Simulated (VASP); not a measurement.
# Settings for GeSe: excitations by TDDFT

GeSe, molecule in box, 2 atoms in the cell. LDA, TDDFT by the Casida equation; PAW potentials Ge_d, Se (LDA set). VASP 6.6.1.

Wanted: first excitation within 0.05 eV.

Kernel: local xc kernel.

POSCAR:
```
GeSe
1.0
   11.1000000000      0.0000000000      0.0000000000
    0.0000000000     11.1000000000      0.0000000000
    0.0000000000      0.0000000000     11.1000000000
Ge Se
1 1
Direct
    0.5000000000      0.5000000000      0.4038455405
    0.5000000000      0.5000000000      0.5961544595
```

The series start from Conduction bands in the pairs: 36; Valence bands in the pairs: 10; Vacuum around the molecule (Å): 9; Plane-wave cutoff (eV): 310. Each series keeps the choices made before it, and each single choice may use up half of a tolerance. Times cover all steps of a run.

## Conduction bands in the pairs

| Conduction bands in the pairs | First excitation (eV) | Time (s) |
|---|---|---|
| 4 | 3.420 | 15 |
| 12 | 3.420 | 15 |
| 24 | 3.420 | 15 |
| 36 | 3.420 | 15 |
| 60 | 3.420 | 20 |
| 100 (reference) | 3.420 | 27 |

Chosen: 4, the loosest value from which every tighter one stays within half of the tolerance.

## Valence bands in the pairs

| Valence bands in the pairs | First excitation (eV) | Time (s) |
|---|---|---|
| 1 | 3.599 | 15 |
| 3 | 3.420 | 15 |
| 6 | 3.420 | 15 |
| 10 (reference) | 3.420 | 15 |

Chosen: 3.

Taking the looser value saves no time here.

## Vacuum around the molecule (Å)

| Vacuum around the molecule (Å) | First excitation (eV) | Time (s) |
|---|---|---|
| 6 | 3.458 | 6.0 |
| 9 | 3.420 | 15 |
| 12 (reference) | 3.417 | 37 |

Chosen: 9.

## Plane-wave cutoff (eV)

| Plane-wave cutoff (eV) | First excitation (eV) | Time (s) |
|---|---|---|
| 220 | 3.416 | 10 |
| 270 | 3.420 | 12 |
| 310 | 3.420 | 15 |
| 380 (reference) | 3.420 | 21 |

Chosen: 220.

## All choices together

| Input | First excitation (eV) | Time (s) |
|---|---|---|
| one pair of orbitals (naive) | 6.013 | 15 |
| chosen settings | 3.416 | 10 |
| reference settings throughout | 3.417 | 121 |

The tolerance is met.

## The input

INCAR.step1:
```
ALGO     = Normal         # electronic algorithm
CSHIFT   = 0.1          
EDIFF    = 1E-7           # SCF threshold, eV
ENCUT    = 220            # plane-wave cutoff, eV
GGA      = CA             # functional
ISMEAR   = 0              # smearing method
LASPH    = T              # aspherical terms in the spheres
LCHARG   = F              # write CHGCAR
LOPTICS  = T              # frequency-dependent dielectric function
LWAVE    = T              # write WAVECAR
NBANDS   = 50             # bands
NEDOS    = 2000           # points of the DOS
PREC     = Accurate       # precision mode
SIGMA    = 0.02           # smearing width, eV
```

INCAR.step2:
```
ALGO     = TDHF           # electronic algorithm
ANTIRES  = 0            
CSHIFT   = 0.15         
EDIFF    = 1E-7           # SCF threshold, eV
ENCUT    = 220            # plane-wave cutoff, eV
ENCUTGW  = 150            # cutoff of the response function
GGA      = CA             # functional
IBSE     = 2            
ISMEAR   = 0              # smearing method
ISTART   = 1            
LADDER   = F            
LASPH    = T              # aspherical terms in the spheres
LCHARG   = F              # write CHGCAR
LFXC     = T            
LHARTREE = T            
LWAVE    = F              # write WAVECAR
NBANDS   = 52             # bands
NBANDSO  = 3            
NBANDSV  = 4            
NBSEEIG  = 6            
NOMEGA   = 1000           # frequency points
OMEGAMAX = 25           
PREC     = Accurate       # precision mode
PRECFOCK = Fast         
SIGMA    = 0.02           # smearing width, eV
```

KPOINTS:
```
k-points
0
Gamma
  1 1 1
```

Commands (each step's output is kept before the next begins):
```
cat potpaw_LDA.64/Ge_d/POTCAR potpaw_LDA.64/Se/POTCAR > POTCAR
cp INCAR.step1 INCAR
mpirun -np 4 vasp_gam > vasp.out
cp INCAR.step2 INCAR
mpirun -np 4 vasp_gam > vasp.out
```

The chosen input took VASP 6.6.1 10 s on 4 cores (Intel Xeon Platinum 8259CL @ 2.50GHz (Skylake/Cascade Lake)), a shared host.
